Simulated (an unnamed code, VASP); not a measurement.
# Cross-check of TiO2 between VASP and the unnamed code, part 2 of 2

Wanted: the spread between two codes on one cell, functional and k mesh. The cell is taken from a series of runs on this material, whose earlier steps may have relaxed, scaled, displaced or heated it; both programs get it as it stands.

VASP 6.6.1 and the unnamed code.

So far: The starting structure; VASP: single point, LDA, pair 1; the unnamed code: single point, LDA, pair 1; Side by side.

## 5. VASP: single point, LDA, pair 2

Level of this step: LDA, no spin polarisation; plane waves and PAW (Ti_sv, O) (VASP).

With cell and atoms fixed, the geometry can't cause a difference; cores, projectors, grids and the points listed under the comparison can.

Contents of INCAR:

```
SYSTEM = TiO2
PREC = Accurate
ENCUT = 520
EDIFF = 1E-06
NELM = 120
ISMEAR = 0
SIGMA = 0.02
LREAL = .FALSE.
ALGO = Normal
GGA = PW92
NBANDS = 45
LASPH = .TRUE.
LORBIT = 11
LWAVE = .FALSE.
LCHARG = .FALSE.
ISIF = 2
LDIPOL = .TRUE.
IDIPOL = 3
DIPOL = 0.5 0.5 0.652
LVHAR = .TRUE.
GGA_COMPAT = .FALSE.
EFERMI = MIDGAP
NELMDL = -8
KPAR = 2
```

Contents of POSCAR:

```
TiO2
1.0
    0.0000000000     -4.8913177043      0.0000000000
   -4.2360053899     -2.4456588522      0.0000000000
    0.0000000000      0.0000000000    -28.7000000000
Ti O
3 6
Direct
    0.3333333333      0.6666666667      0.6515680591
    1.0000000000      0.3333333334      0.6404183781
    0.6666666666      0.0000000000      0.6627177401
    0.6757647581      0.3424314248      0.6128842212
    0.3151371505      0.0090980914      0.6128842212
    0.0090980914      0.6484704839      0.6128842212
    0.6575685752      0.3242352419      0.6902518970
    0.3515295161      0.9909019086      0.6902518970
    0.9909019086      0.6848628495      0.6902518970
```

Contents of KPOINTS:

```
Automatic mesh
0
Gamma
6 6 1
0 0 0
```

PAW data sets: Ti_sv and O (LDA family, release 64).

Started as:

```console
mpirun -np 2 vasp_std
```

Numbers of over 12 decimals in the logs are rounded to 6 here.

Output:

```text
[banner, memory and clock lines left out]
running    2 mpi-ranks, on    1 nodes
[...]
[... a notice as in an earlier step ...]

 LDA part: xc-table for (Slater(with rela. corr.)+PW92), standard interpolation
 POSCAR, INCAR and KPOINTS ok, starting setup
[...]
entering main loop
       N       E                     dE             d eps       ncg     rms          rms(c)
DAV:   1     0.852586865448E+03    0.85259E+03   -0.34047E+04   774   0.131E+03
DAV:   2     0.557425926760E+02   -0.79684E+03   -0.78108E+03   859   0.383E+02
DAV:   3    -0.913537636817E+02   -0.14710E+03   -0.14608E+03   821   0.168E+02
DAV:   4    -0.103541681820E+03   -0.12188E+02   -0.12166E+02  1044   0.486E+01
[...]
DAV:  29    -0.822941955587E+02   -0.47225E-05   -0.16227E-07   416   0.202E-03    0.548E-04
DAV:  30    -0.822941965709E+02   -0.10122E-05   -0.58823E-08   370   0.136E-03    0.724E-04
DAV:  31    -0.822941972862E+02   -0.71531E-06   -0.31958E-08   365   0.125E-03
   1 F= -.82294197E+02 E0= -.82294197E+02  d E =0.000000E+00
```

From OUTCAR (step 5):

```text
  Total        9.0030588      9.0030588      4.9869121      0.0000000      0.0000000      0.0000000
  in kB       24.2569613     24.2569613     13.4362482      0.0000000      0.0000000      0.0000000
  external PRESSURE =      20.6500569 kB  Pullay stress =       0.0000000 kB

 POSITION                                       TOTAL-FORCE (eV/Angst)
 -----------------------------------------------------------------------------------
     -2.82400     -3.26088    -18.70000         0.000000     -0.000000     -0.000000
     -1.41200     -0.81522    -18.38001         0.000000     -0.000000     -1.911546
      0.00000     -3.26088    -19.02000         0.000000     -0.000000      1.911546
     -1.45054     -4.14285    -17.58978        -0.270490      2.058533      0.956765
     -0.03854     -1.56369    -17.58978         1.917987     -0.795016      0.956765
     -2.74692     -1.63044    -17.58978        -1.647497     -1.263518      0.956765
     -1.37346     -4.00935    -19.81023        -1.917987     -0.795016     -0.956765
     -4.19747     -4.14285    -19.81023         0.270490      2.058533     -0.956765
     -2.90108     -6.52176    -19.81023         1.647497     -1.263518     -0.956765
 -----------------------------------------------------------------------------------
    total drift:                               -0.000006      0.000005      0.000063

  FREE ENERGIE OF THE ION-ELECTRON SYSTEM (eV)
  ---------------------------------------------------
  free  energy   TOTEN  =       -82.2941972862 eV

  energy  without entropy=      -82.2941972862  energy(sigma->0) =      -82.29419729

[... 2 parts as in an earlier step ...]

[... 1 further part left out ...]
[key lines of the parts left out:]
E-fermi :  -5.7210
```

The run ends at a pressure of 2.07 GPa, with forces up to 2.3 eV/Å.

## 6. The unnamed code: single point, LDA, pair 2

The same cell, functional (in two slightly different forms), mesh and smearing now go to the unnamed code, which takes its cutoff from its data sets.

The cell is taken from a series of runs on this material, whose earlier steps may have relaxed, scaled, displaced or heated it; both programs get it as it stands.

Contents of input.yaml:

```yaml
crystal:
  lattice:
    - [0.0, -4.8913177043, 0.0]
    - [-4.2360053899, -2.4456588522, 0.0]
    - [0.0, 0.0, -28.7]
  atoms:
    - { symbol: Ti, position: [0.3333333333, 0.6666666667, 0.6515680591] }
    - { symbol: Ti, position: [0.0, 0.3333333333, 0.6404184081] }
    - { symbol: Ti, position: [0.6666666667, 0.0, 0.6627177701] }
    - { symbol: O, position: [0.6757649529, 0.3424313385, 0.6128841063] }
    - { symbol: O, position: [0.3151372048, 0.0090974633, 0.6128840521] }
    - { symbol: O, position: [1.0090971822, 0.6484705381, 0.6128841606] }
    - { symbol: O, position: [0.6575683804, 0.3242353282, 0.6902517822] }
    - { symbol: O, position: [0.3515294619, -0.0090974633, 0.690251728] }
    - { symbol: O, position: [0.9909028178, 0.6848627952, 0.6902518364] }
  periodic: [true, true, false]
kpoints:
  mp_grid: { grid: [6, 6, 1] }
hamiltonian:
  xc: lda
scf:
  occupations: { method: gaussian, width: 0.02 }
output:
  forces: true
  stress: true
  eigenvalues: true
  write_density: true
  write_potential: true
  elf: true
  volumetric_format: npy
```

Started as:

```console
dft run input.yaml --threads 8 --pin off --max-ram 14336MiB --backend cpu --events-out ev --progress --plain --runs-dir out
```

Output:

```text
[...]
Crystal: 9 atoms, lattice volume = 594.654 Å³
Basis set: ecut = 420 eV, 11633 PW (Γ)
Bands: 45, of which v1, the nominal top of the filled ones, is band 36 counted from 1 (35 counted from 0)
Symmetry: 6 space group operations
[...]
k-points: 7 of 36 (time reversal used)
[...]
k-point 0: bands = [... 32 lower, -10.3186, -9.8147, -8.8897, -8.8897, -6.1955, -6.1955, -5.6688, -4.4053, ... 5 higher]
  k-point 1: bands = [... 32 lower, -10.4094, -9.6336, -8.9015, -8.8251, -6.5586, -6.2873, -5.4541, -4.6366, ... 5 higher]
  k-point 2: bands = [... 32 lower, -10.1750, -9.4083, -8.9440, -8.7607, -6.7313, -6.2547, -5.7339, -4.8041, ... 5 higher]
  k-point 6: bands = [... 32 lower, -10.4981, -9.2329, -9.2329, -8.6785, -6.5735, -6.0728, -6.0728, -4.5047, ... 5 higher]
[key lines of the parts left out:]
SCF converged after 9 iterations
Free energy (F): -10689.803690 eV
Fermi energy:    -7.705005 eV
P = ½ c Tr σ = 6.1464 N/m
```

Elapsed: 5.4 s, on 8 threads of Intel Xeon 6975P-C (Granite Rapids), shared host.

## 7. Comparison

The two programs side by side:

```
              quantity  unnamed  VASP  difference
gap on the k mesh (eV)   1.947  1.924      +0.023
```

Forces (eV/Å; atoms numbered as in POSCAR):

| atom | unnamed code x, y, z | VASP x, y, z |
| --- | --- | --- |
| Ti1 | 0.000, 0.000, 0.000 | 0.000, 0.000, 0.000 |
| Ti2 | 0.000, 0.000, -1.705 | 0.000, 0.000, -1.912 |
| Ti3 | 0.000, 0.000, 1.705 | 0.000, 0.000, 1.912 |
| O4 | -0.293, 1.929, 0.832 | -0.270, 2.059, 0.957 |
| O5 | 1.817, -0.710, 0.832 | 1.918, -0.795, 0.957 |
| O6 | -1.524, -1.218, 0.832 | -1.647, -1.264, 0.957 |
| O7 | -1.817, -0.710, -0.832 | -1.918, -0.795, -0.957 |
| O8 | 0.293, 1.929, -0.832 | 0.270, 2.059, -0.957 |
| O9 | 1.524, -1.218, -0.832 | 1.647, -1.264, -0.957 |

The forces differ by 103 meV/Å r.m.s., which is 8.6 % of the r.m.s. force of 1.197 eV/Å (both taken over all components). A gap on the mesh is an upper bound, since the band edges may lie between its points. Where the cell holds vacuum, a pressure given here is an average over it and none of the material.

## 8. VASP: single point, LDA, pair 3

With cell and atoms fixed, the geometry can't cause a difference; cores, projectors, grids and the points listed under the comparison can.

INCAR is that of step 5.

Contents of POSCAR:

```
TiO2
1.0
    0.0000000000     -4.8913177043      0.0000000000
   -4.2360053899     -2.4456588522      0.0000000000
    0.0000000000      0.0000000000    -28.7000000000
Ti O
3 6
Direct
    0.3333333333      0.6666666667      0.6515681058
    1.0000000000      0.3333333334      0.6358888670
    0.6666666666      0.0000000000      0.6672473447
    0.6794608577      0.3461275244      0.6128842679
    0.3077449512      0.0127941911      0.6128842679
    0.0127941910      0.6410782846      0.6128842679
    0.6538724756      0.3205391423      0.6902519437
    0.3589217154      0.9872058090      0.6902519437
    0.9872058089      0.6922550488      0.6902519437
```

KPOINTS is that of step 5.

Started as:

```console
mpirun -np 2 vasp_std
```

Output:

```text
[... set-up lines as in an earlier step ...]
 entering main loop
       N       E                     dE             d eps       ncg     rms          rms(c)
DAV:   1     0.864842727298E+03    0.86484E+03   -0.34029E+04   766   0.131E+03
DAV:   2     0.639762709940E+02   -0.80087E+03   -0.78212E+03   823   0.383E+02
DAV:   3    -0.889722154177E+02   -0.15295E+03   -0.15197E+03   837   0.171E+02
DAV:   4    -0.101627714567E+03   -0.12655E+02   -0.12627E+02  1004   0.489E+01
[...]
DAV:  29    -0.808941351937E+02   -0.40809E-05   -0.20765E-07   390   0.268E-03    0.557E-04
DAV:  30    -0.808941373238E+02   -0.21301E-05   -0.86214E-08   400   0.149E-03    0.435E-04
DAV:  31    -0.808941377017E+02   -0.37789E-06   -0.24537E-08   360   0.939E-04
   1 F= -.80894138E+02 E0= -.80894138E+02  d E =0.000000E+00
```

From OUTCAR (step 8):

```text
  Total       19.2407067     19.2407067      8.5449732      0.0000000     -0.0000000      0.0000000
  in kB       51.8402789     51.8402789     23.0227403      0.0000000     -0.0000000      0.0000000
  external PRESSURE =      42.2344327 kB  Pullay stress =       0.0000000 kB

 POSITION                                       TOTAL-FORCE (eV/Angst)
 -----------------------------------------------------------------------------------
     -2.82400     -3.26088    -18.70000         0.000000      0.000000      0.000000
     -1.41200     -0.81522    -18.25001         0.000000      0.000000     -5.222850
      0.00000     -3.26088    -19.15000         0.000000      0.000000      5.222850
     -1.46620     -4.16997    -17.58978        -0.542589      4.486122      2.012816
     -0.05420     -1.53657    -17.58978         4.156391     -1.773165      2.012816
     -2.71561     -1.63044    -17.58978        -3.613801     -2.712957      2.012816
     -1.35781     -3.98223    -19.81023        -4.156391     -1.773165     -2.012816
     -4.18181     -4.16997    -19.81023         0.542589      4.486122     -2.012816
     -2.93240     -6.52176    -19.81023         3.613801     -2.712957     -2.012816
 -----------------------------------------------------------------------------------
    total drift:                               -0.000002      0.000003     -0.000042

  FREE ENERGIE OF THE ION-ELECTRON SYSTEM (eV)
  ---------------------------------------------------
  free  energy   TOTEN  =       -80.8941377017 eV

  energy  without entropy=      -80.8941377017  energy(sigma->0) =      -80.89413770

[... 2 parts as in an earlier step ...]

[... 1 further part left out ...]
[key lines of the parts left out:]
E-fermi :  -5.5240
```

The run ends at a pressure of 4.22 GPa, with forces up to 5.2 eV/Å.

## 9. The unnamed code: single point, LDA, pair 3

The same cell, functional (in two slightly different forms), mesh and smearing now go to the unnamed code, which takes its cutoff from its data sets.

The cell is taken from a series of runs on this material, whose earlier steps may have relaxed, scaled, displaced or heated it; both programs get it as it stands.

Contents of input.yaml:

```yaml
crystal:
  lattice:
    - [0.0, -4.8913177043, 0.0]
    - [-4.2360053899, -2.4456588522, 0.0]
    - [0.0, 0.0, -28.7]
  atoms:
    - { symbol: Ti, position: [0.3333333333, 0.6666666667, 0.6515681058] }
    - { symbol: Ti, position: [0.0, 0.3333333333, 0.6358889091] }
    - { symbol: Ti, position: [0.6666666667, 0.0, 0.6672473868] }
    - { symbol: O, position: [0.6794611317, 0.3461274031, 0.6128841063] }
    - { symbol: O, position: [0.3077450275, 0.0127933078, 0.6128840301] }
    - { symbol: O, position: [1.0127929125, 0.6410783609, 0.6128841826] }
    - { symbol: O, position: [0.6538722016, 0.3205392636, 0.6902517822] }
    - { symbol: O, position: [0.3589216391, -0.0127933078, 0.690251706] }
    - { symbol: O, position: [0.9872070875, 0.6922549724, 0.6902518584] }
  periodic: [true, true, false]
kpoints:
  mp_grid: { grid: [6, 6, 1] }
hamiltonian:
  xc: lda
scf:
  occupations: { method: gaussian, width: 0.02 }
output:
  forces: true
  stress: true
  eigenvalues: true
```

Started as:

```console
dft run input.yaml --threads 8 --pin off --max-ram 14336MiB --backend cpu --events-out ev --progress --plain --runs-dir out
```

Output:

```text
[...]
Crystal: 9 atoms, lattice volume = 594.654 Å³
Basis set: ecut = 420 eV, 11633 PW (Γ)
Bands: 45, of which v1, the nominal top of the filled ones, is band 36 counted from 1 (35 counted from 0)
Symmetry: 6 space group operations
[...]
k-points: 7 of 36 (time reversal used)
[...]
k-point 0: bands = [... 32 lower, -10.1331, -10.0350, -8.6207, -8.6207, -5.8691, -5.8691, -5.6725, -4.1040, ... 5 higher]
  k-point 1: bands = [... 32 lower, -10.2009, -9.8869, -8.6994, -8.6119, -6.2511, -5.9590, -5.4005, -4.2525, ... 5 higher]
  k-point 2: bands = [... 32 lower, -9.9202, -9.5808, -8.8333, -8.6495, -6.3967, -5.9313, -5.4790, -4.4305, ... 5 higher]
  k-point 6: bands = [... 32 lower, -10.3258, -9.2098, -9.2098, -8.5539, -6.1899, -5.6440, -5.6440, -4.2519, ... 5 higher]
[key lines of the parts left out:]
SCF converged after 10 iterations
Free energy (F): -10688.498238 eV
Fermi energy:    -7.475388 eV
P = ½ c Tr σ = 13.8460 N/m
```

Wall time 4.2 s (8 threads of Intel Xeon 6975P-C (Granite Rapids), shared host).

## 10. Differences

Compared:

```csv
quantity,unnamed code,VASP,difference
gap on the k mesh (eV),2.157,2.136,+0.021
```

Forces (eV/Å; atoms numbered as in POSCAR):

```csv
atom,"unnamed code x, y, z","VASP x, y, z"
Ti1,"0.000, 0.000, 0.000","0.000, 0.000, 0.000"
Ti2,"0.000, 0.000, -4.928","0.000, 0.000, -5.223"
Ti3,"0.000, 0.000, 4.928","0.000, 0.000, 5.223"
O4,"-0.565, 4.274, 1.872","-0.543, 4.486, 2.013"
O5,"3.984, -1.648, 1.872","4.156, -1.773, 2.013"
O6,"-3.419, -2.626, 1.872","-3.614, -2.713, 2.013"
O7,"-3.984, -1.648, -1.872","-4.156, -1.773, -2.013"
O8,"0.565, 4.274, -1.872","0.543, 4.486, -2.013"
O9,"3.419, -2.626, -1.872","3.614, -2.713, -2.013"
```

The forces differ by 145 meV/Å r.m.s., which is 5.3 % of the r.m.s. force of 2.731 eV/Å (both taken over all components). A gap on the mesh is an upper bound, since the band edges may lie between its points. Where the cell holds vacuum, a pressure given here is an average over it and none of the material.

## 11. Outcome

| Quantity | Value |
| --- | --- |
| r.m.s. force difference (single point, LDA, pair 1) | 17 % of the r.m.s. force |
| r.m.s. force difference (single point, LDA, pair 2) | 8.6 % of the r.m.s. force |
| r.m.s. force difference (single point, LDA, pair 3) | 5.3 % of the r.m.s. force |

What this shows: The r.m.s. force difference is 17 % of the r.m.s. force (single point, LDA, pair 1), beyond the 3 % picked in this series as the mark of a large difference. What causes the difference of the single point, LDA, pair 1 pair stays open here. What causes the difference of the single point, LDA, pair 2 pair stays open here. What causes the difference of the single point, LDA, pair 3 pair stays open here. Such differences can come from data sets, numerical settings and the points named under the comparisons, not from the functional's error against experiment.

[Lines on the potential files, build, host, timing and source positions are cut from VASP's logs without a mark.]

[Logs are printed without paths, hosts, clocks, repeated set-up lines and the standing remarks that a program may print on its own settings, such as how far it seeks lower states.]

[Hosts, paths, dates, database ids (printed as entryN), source tags and the programs' standing remarks are cut or masked in the printed files.]

[VASP runs that did not converge can be left out without a line of their own.]
